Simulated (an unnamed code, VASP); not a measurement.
# SnS: VASP beside the unnamed code

One calculation is typed for both programs; each brings its own data sets. How far apart do they land? The cell is taken from a series of runs on this material, whose earlier steps may have relaxed, scaled, displaced or heated it; both programs get it as it stands.

Calculated with the unnamed code; plane waves, with VASP 6.6.1 beside it; PBE.

## 1. Starting point

The cell holds 4 atoms: 2 Sn and 2 S. Cell: a = 4.320 Å, b = 4.069 Å, c = 28.900 Å, α = 90.0°, β = 90.0°, γ = 90.0°. Vacuum lies along c.

## 2. The unnamed code: G0W0 gap, PBE

The unnamed code runs on its PAW soft_1 files.

Quasiparticle shifts depend on high empty states and on the cores, so they are the hardest test of two PAW sets.

The input, input.yaml:

```yaml
crystal:
  lattice:
    - [4.3204508104, 0.0, 0.0]
    - [0.0, 4.0691825587, 0.0]
    - [0.0, 0.0, 28.9]
  atoms:
    - { symbol: Sn, position: [0.0908277347, 0.0, 0.5493974955] }
    - { symbol: S, position: [0.5091722653, 0.5, 0.5394904104] }
    - { symbol: Sn, position: [0.5908277347, 0.5, 0.4506025045] }
    - { symbol: S, position: [0.0091722653, 0.0, 0.4605095896] }
  periodic: [true, true, false]
kpoints:
  mp_grid: { grid: [2, 2, 1] }
hamiltonian:
  xc: pbe
  pseudopotentials: { kind: paw, paw: { folder: soft_1 } }
scf:
  occupations: { method: fixed }
gw:
  n_empty_bands: 618
  ecut_chi: 66.0
  qp_bands: [v2, c2]
  qp_kpoints: band_edges
  screening: { model: contour_deformation }
```

Started as:

```sh
dft run input.yaml --threads 3 --pin off --max-ram 92160MiB --backend cuda --events-out ev --progress --plain --runs-dir out --devices 1 --max-vram 13GiB
```

Numbers of over 12 decimals in the logs are rounded to 6 here.

What it wrote:

```text
GPUs: using 1 of 1 available (devices: 1).
Engine: dft, x86_64-unknown-linux-gnu
Pseudopotentials: kind: paw
Pseudopotential: Sn, paw, valence charge 14, recommended cutoff 420 eV (normal), soft_1/Sn.paw
Pseudopotential: S, paw, valence charge 6, recommended cutoff 420 eV (normal), soft_1/S.paw
Functional definition: PBE
  parameter kappa = 0.804
  parameter beta = 0.066725
  exchange = pbe_x(kappa = kappa, mu = beta*pi^2/3)
  correlation = pbe_c(beta = beta)
concurrent solve slots: 2 of 3 are kept, ahead of what memory takes: no pass of the eigensolver takes more rounds on 2
device memory: the entry about to start is reckoned to put 2.3 GiB on a device that reports 65.9 GiB free (of which the cap on the GPU budget leaves the run 13.0 GiB)
GPU FFT provider: cuFFT
GPU libraries: cuBLAS 13.8.2, cuFFT 12.4.0, cuSOLVER 12.3.4
Crystal: 4 atoms, lattice volume = 508.082 Å³
Basis set: ecut = 420 eV, 9895 PW (Γ)
Bands: 24, of which v1, the nominal top of the filled ones, is band 20 counted from 1 (19 counted from 0)
Symmetry: 4 space group operations
Space group: Pmn21 (ITA 31), of the structure as read, at distance tolerance 8.0e-5 Å
k-points: 4
Non-local potential: Sn, projectors of the file, l = 0: 2, l = 1: 2, l = 2: 2, l = 3: 1
Non-local potential: S, projectors of the file, l = 0: 2, l = 1: 2, l = 2: 1
PAW form: soft (Blöchl's): semilocal exchange-correlation on the pseudo side does not see the compensation charge
PAW one-centre angular grid: Sn, 590 points (default); XC on 64 Gauss nodes
PAW one-centre angular grid: S, 110 points (default); XC on 64 Gauss nodes
Initial density: superposition of atomic densities (neutral atoms: chi_scale 0, normalization atom)
Initial wavefunctions: pseudopotential atomic-orbital guess
GPU buffer pool allocated for 180000 grid points (all kernels)
GPU transforms: local potential and band sums: pruned to the plane-wave sphere, on 30×27×200
Functional: x = pbe(κ = 0.804, μ = 0.219515), c = pbe(β = 0.066725)
SCF iter   1: F=—  HF=-13854.915599 eV  |F-HF|=—  |Δ(HF+E_count)|=         —  Δρ=1.72e-2  dr2=3.45e0  ethr=3.10e-3  ⟨swp⟩=8.5  Hψ=545  notcnv=0  defer=6
preconditioner: auto → Resta (q_TF=auto, 1.786 Å⁻¹)  ε∞=1.4  [insulator: Δε(μ)=2.268 eV  Ē_g=15.875 eV  n_scr=52 (ndim 8)  ℏωp=10.4 eV  f_vac=0.739  ε∞_Penn≈1.4  vacuum switching on, ρ_ref=1.8e-2 e/Å³]
SCF iter   2: F=—  HF=-13854.018219 eV  |F-HF|=—  |Δ(HF+E_count)|=   8.97e-1  Δρ=8.03e-3  dr2=3.77e-1  ethr=3.10e-3  ⟨swp⟩=4.2  Hψ=224  notcnv=0  defer=8
SCF iter   3: F=—  HF=-13853.950386 eV  |F-HF|=—  |Δ(HF+E_count)|=   6.78e-2  Δρ=3.46e-3  dr2=5.21e-2  ethr=9.42e-4  ⟨swp⟩=3.2  Hψ=169  notcnv=0  defer=8
SCF iter   4: F=—  HF=-13853.953321 eV  |F-HF|=—  |Δ(HF+E_count)|=   2.93e-3  Δρ=8.08e-4  dr2=4.60e-3  ethr=1.30e-4  ⟨swp⟩=3.5  Hψ=216  notcnv=0  defer=8
SCF iter   5: F=—  HF=-13853.953175 eV  |F-HF|=—  |Δ(HF+E_count)|=   1.46e-4  Δρ=2.98e-4  dr2=3.75e-4  ethr=1.15e-5  ⟨swp⟩=4.8  Hψ=233  notcnv=0  defer=8
SCF iter   6: F=—  HF=-13853.953172 eV  |F-HF|=—  |Δ(HF+E_count)|=   3.05e-6  Δρ=7.32e-5  dr2=6.11e-5  ethr=9.37e-7  ⟨swp⟩=3.0  Hψ=207  notcnv=0  defer=8
SCF iter   7: F=—  HF=-13853.953164 eV  |F-HF|=—  |Δ(HF+E_count)|=   7.87e-6  Δρ=2.23e-5  dr2=5.01e-6  ethr=1.53e-7  ⟨swp⟩=3.2  Hψ=230  notcnv=0  defer=8
SCF iter   8: F=—  HF=-13853.953164 eV  |F-HF|=—  |Δ(HF+E_count)|=   3.49e-7  Δρ=4.89e-6  dr2=1.35e-7  ethr=1.25e-8  ⟨swp⟩=3.5  Hψ=211  notcnv=0  defer=8
SCF iter   9: F=-13853.953164 eV  HF=-13853.953164 eV  |F-HF|=2.32e-9  |Δ(HF+E_count)|=   8.90e-8  Δρ=1.04e-6  dr2=5.98e-9  ethr=2.50e-10  ⟨swp⟩=12.2  Hψ=459  notcnv=0
SCF 1 converged in 9 iterations: F = -13853.953164 eV  dr2 = 5.98e-9
  greatest PAW one-centre occupation: 0.992 electrons in one spin orbital (limit 2), on the Sn atom at site 0 (counted from 0), in its partial waves of l = 2
concurrent solve slots: 2 of 3 are kept, ahead of what memory takes: no pass of the eigensolver takes more rounds on 2
device memory: the entry about to start is reckoned to put 2.9 GiB on a device that reports 64.0 GiB free (of which the cap on the GPU budget leaves the run 13.0 GiB)
NSCF: frozen V_eff on 4 k-points
the band table was solved once the SCF had ended and its energy, with any forces and stress, was formed, with the checks that follow a solve (628 applications of the Hamiltonian). They found nothing against the state; the energy, forces and stress were not computed again (output.eigenvalues in the input reference)
concurrent solve slots: 2 of 3 are kept, ahead of what memory takes: no pass of the eigensolver takes more rounds on 2
device memory: the entry about to start is reckoned to put 4.8 GiB on a device that reports 63.3 GiB free (of which the cap on the GPU budget leaves the run 13.0 GiB)
NSCF: frozen V_eff on 4 k-points
WARN: eigensolver did not converge (k=2): 1 band(s) unlocked after 6 eigensolves, warm-restarted (20 sweeps on the last) at ethr=9.53e-12 eV (storage-precision floor; scheduled 1.00e-12 eV) (lowest unlocked band 641, counted from 0; max residual 2.30e-3 eV among the unlocked bands, 2.30e-3 eV over every band; other slots of this pass that fall short are told together in one closing line; warning suppressed until the next SCF loop or pass starts)
G₀W₀ screening: q 1/4
[... further progress lines ...]
SCF converged after 9 iterations
Free energy (F): -13853.953164 eV
Harris-Foulkes:  -13853.953164 eV  (|F-HF|=2.32e-9)
Internal energy: -13853.953164 eV  (E = F + TS)
E sigma→0 (E₀):  -13853.953164 eV
Fermi energy:    -4.781475 eV
--- Per-component energies (eV) ---
  E_band       = -703.288013
  E_kinetic    = 541.768171
  E_local      = -48496.657120  (includes V_loc(G=0)·N_el)
  E_nonlocal   = 359.135208
  E_hartree    = 23938.837450
  E_xc         = -427.841527
  E_vxc        = -323.040850  (∫ρ·V_xc dr)
  E_paw        = -9953.250422  (= ΣΔE_a)
  E_vpaw       = -662.173791  (= ΣTr[D̂ρ^β])
  E_aug_tail   = 0.000590  (compensation charges beyond the density's cutoff)
  E_ewald      = 20184.054487
  E_smearing   = -0.000000  (= −TS)
  E_closure    = -0.000000  (closes the sum)
  Σ components = -13853.953164   (vs F -13853.953164, Δ=0.00e0)
--- Band table (eV) ---
  k-point 0: bands = [... 16 lower, -7.5563, -6.3127, -6.3087, -4.7815, -2.9298, -1.2188 (-1.2188°), -0.8265, -0.5465]
  k-point 1: bands = [... 16 lower, -6.4552, -6.4552, -5.1577, -5.1577, -2.8685, -2.8685, -1.8625, -1.8625]
  k-point 2: bands = [... 16 lower, -6.4347, -6.4347, -4.9264, -4.9264, -2.7043, -2.7043, -1.5712, -1.5712]
  k-point 3: bands = [... 16 lower, -7.8170, -7.8170, -6.0846, -6.0846, -1.0024, -1.0024, -0.1244, -0.1244]
  ° read free of the cell's end (the report's vacuum.weakly_bound_levels)
--- G₀W₀: contour deformation, 6 samples at zero and on the imaginary axis and 1 off it, 4 q-points, 618 empty bands' worth ---
  eigenvalues of the whole cell's RPA ε∞ on this k-mesh (on a slab, of 1 + 4πα/V) = 1.1775, 3.4535, 3.4630; static W/v taken at q = 0 is 0.470945
  band pass: the eigensolver left bands unlocked in 1 slot; of largest residual, k=2: 1 band unlocked, the lowest band 642 (counted from 1), max residual 2.30e-3 eV over all its bands; `*` marks the rows of those k-points, and any row can be off: every row's sums read bands of every k-point
  gw.qp_kpoints: band_edges: 4 of 4 stored k-points solved, in 1 pass; an edge of the gap read off the rows below is read off those points alone
    ik  band        ε_KS         Σx   Σc(E_QP)       V_xc       Z   E_QP_lin       E_QP  E_QP is
     0    19     -6.3087   -17.5514     2.6440   -14.5491  0.6932    -6.6714    -6.6668  root
     0    20     -4.7815   -17.0119     1.6955   -15.1026  0.7129    -4.9965    -4.9952  root
     0    21     -2.9298    -5.7045    -2.9678    -8.6987  0.7613    -2.9034    -2.9034  root
     0    22     -1.2188    -5.9448    -4.1475   -10.3557  0.7069    -0.9609    -0.9554  root
     1    19     -5.1577   -15.2472     1.4017   -13.5226  0.7158    -5.4838    -5.4805  root
     1    20     -5.1577   -15.2472     1.4017   -13.5226  0.7158    -5.4838    -5.4805  root
     1    21     -2.8685    -8.1933    -3.4627   -11.9329  0.7310    -2.5893    -2.5916  root
     1    22     -2.8685    -8.1933    -3.4627   -11.9329  0.7310    -2.5893    -2.5916  root
     2    19     -4.9264   -15.4222     1.3054   -13.8607  0.7165    -5.1844    -5.1825  root *
     2    20     -4.9264   -15.4222     1.3054   -13.8607  0.7165    -5.1844    -5.1825  root *
     2    21     -2.7043    -8.5952    -3.4597   -12.3484  0.7282    -2.4082    -2.4108  root *
     2    22     -2.7043    -8.5952    -3.4597   -12.3484  0.7282    -2.4082    -2.4108  root *
     3    19     -6.0846   -16.0385     2.0518   -13.6513  0.7006    -6.4251    -6.4198  root
     3    20     -6.0846   -16.0385     2.0518   -13.6513  0.7006    -6.4251    -6.4198  root
     3    21     -1.0024    -7.1328    -3.5922   -10.9799  0.7452    -0.7447    -0.7476  root
     3    22     -1.0024    -7.1328    -3.5922   -10.9799  0.7452    -0.7447    -0.7476  root
```

Elapsed: 9.5 s, on 1 × NVIDIA H100 80GB HBM3 (shared by up to 6 runs) with 3 threads of AMD EPYC 7R13 (Zen 3), shared host; peak memory 1.9 GiB.

(Part 1 of 2 ends here.)

[Lines on the potential files, build, host, timing and source positions are cut from VASP's logs without a mark.]

[Logs are printed without paths, hosts, clocks, repeated set-up lines and the standing remarks that a program may print on its own settings, such as how far it seeks lower states.]

[Hosts, paths, dates, database ids (printed as entryN), source tags and the programs' standing remarks are cut or masked in the printed files.]

[VASP runs that did not converge can be left out without a line of their own.]
